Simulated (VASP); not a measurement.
# SO₂F₂: atomisation energy, by ENCUT and potentials

SO₂F₂, molecule in box, 5 atoms in the cell.

| ENCUT (eV) | Potentials | Atomisation energy (eV) | Shortest bond (Å) | Time (s) |
|---|---|---|---|---|
| 440 | O_s, S, F_s | 18.42 | 1.426 | 360 |
| 725 | O_GW, S_GW, F_GW | 18.87 | 1.426 | 625 |
| 1150 | O_h, S_h, F_h | 19.08 | 1.421 | 2057 |

## Input of the first row

INCAR.step1:
```
PREC = Accurate ; ENCUT = 440
EDIFF = 1E-6 ; ISMEAR = 0
SIGMA = 0.002 ; LREAL = False
LASPH = True ; ALGO = All
NELM = 300 ; LWAVE = False
LCHARG = False ; GGA = PE
ISYM = 0 ; ISPIN = 2
MAGMOM = 2 ; ISEARCH = 1
LMAXMIX = 4 ; NBANDS = 9
```

INCAR.step3, as INCAR.step1 but for:
```
- MAGMOM = 2
- NBANDS = 9
+ MAGMOM = 1
+ NBANDS = 10
```

INCAR.step4:
```
PREC = Accurate ; ENCUT = 440
EDIFF = 1E-6 ; ISMEAR = 0
SIGMA = 0.01 ; LREAL = False
LASPH = True ; ALGO = Normal
NELM = 120 ; LWAVE = False
LCHARG = False ; GGA = PE
ISYM = 0 ; IBRION = 2
NSW = 40 ; EDIFFG = -0.01
```

KPOINTS:
```
Automatic mesh
0
Gamma
  1 1 1
  0 0 0
```

POSCAR.step1:
```
O
1.0
   12.0000000000      0.0000000000      0.0000000000
    0.0000000000     12.4000000000      0.0000000000
    0.0000000000      0.0000000000     12.8000000000
O
1
Direct
    0.5000000000      0.5000000000      0.5000000000
```

POSCAR.step2:
```
S
1.0
   12.0000000000      0.0000000000      0.0000000000
    0.0000000000     12.4000000000      0.0000000000
    0.0000000000      0.0000000000     12.8000000000
S
1
Direct
    0.5000000000      0.5000000000      0.5000000000
```

POSCAR.step3:
```
F
1.0
   12.0000000000      0.0000000000      0.0000000000
    0.0000000000     12.4000000000      0.0000000000
    0.0000000000      0.0000000000     12.8000000000
F
1
Direct
    0.5000000000      0.5000000000      0.5000000000
```

POSCAR.step4:
```
SO2F2
1.0
   12.3100000000      0.0000000000      0.0000000000
    0.0000000000     12.3100000000      0.0000000000
    0.0000000000      0.0000000000     12.3100000000
O S F
2 1 2
Direct
    0.4690978844      0.4657751348      0.5931983333
    0.5937841659      0.4073536780      0.4420119446
    0.5070812769      0.4698530785      0.4846493996
    0.4062158341      0.4560437524      0.4068016667
    0.5282114401      0.5926463220      0.4546299611
```

Commands (each step's output is kept before the next begins):
```
cat potpaw_PBE.64/O_s/POTCAR > POTCAR
cp INCAR.step1 INCAR
cp POSCAR.step1 POSCAR
mpirun -np 4 vasp_gam > vasp.out
cat potpaw_PBE.64/S/POTCAR > POTCAR
rm WAVECAR CHG
cp POSCAR.step2 POSCAR
mpirun -np 4 vasp_gam > vasp.out
cat potpaw_PBE.64/F_s/POTCAR > POTCAR
rm WAVECAR CHG
cp INCAR.step3 INCAR
cp POSCAR.step3 POSCAR
mpirun -np 4 vasp_gam > vasp.out
cat potpaw_PBE.64/O_s/POTCAR potpaw_PBE.64/S/POTCAR potpaw_PBE.64/F_s/POTCAR > POTCAR
rm WAVECAR CHG
cp INCAR.step4 INCAR
cp POSCAR.step4 POSCAR
mpirun -np 4 vasp_gam > vasp.out
```

Changes of the last row against the first:
```
(all steps)
- ENCUT = 440
+ ENCUT = 1150
- cat potpaw_PBE.64/O_s/POTCAR > POTCAR
- cat potpaw_PBE.64/S/POTCAR > POTCAR
- cat potpaw_PBE.64/F_s/POTCAR > POTCAR
- cat potpaw_PBE.64/O_s/POTCAR potpaw_PBE.64/S/POTCAR potpaw_PBE.64/F_s/POTCAR > POTCAR
+ cat potpaw_PBE.64/O_h/POTCAR > POTCAR
+ cat potpaw_PBE.64/S_h/POTCAR > POTCAR
+ cat potpaw_PBE.64/F_h/POTCAR > POTCAR
+ cat potpaw_PBE.64/O_h/POTCAR potpaw_PBE.64/S_h/POTCAR potpaw_PBE.64/F_h/POTCAR > POTCAR
```

VASP 6.6.1 took 360 s on 4 cores (Intel Xeon 6975P-C (Granite Rapids)), a shared host.
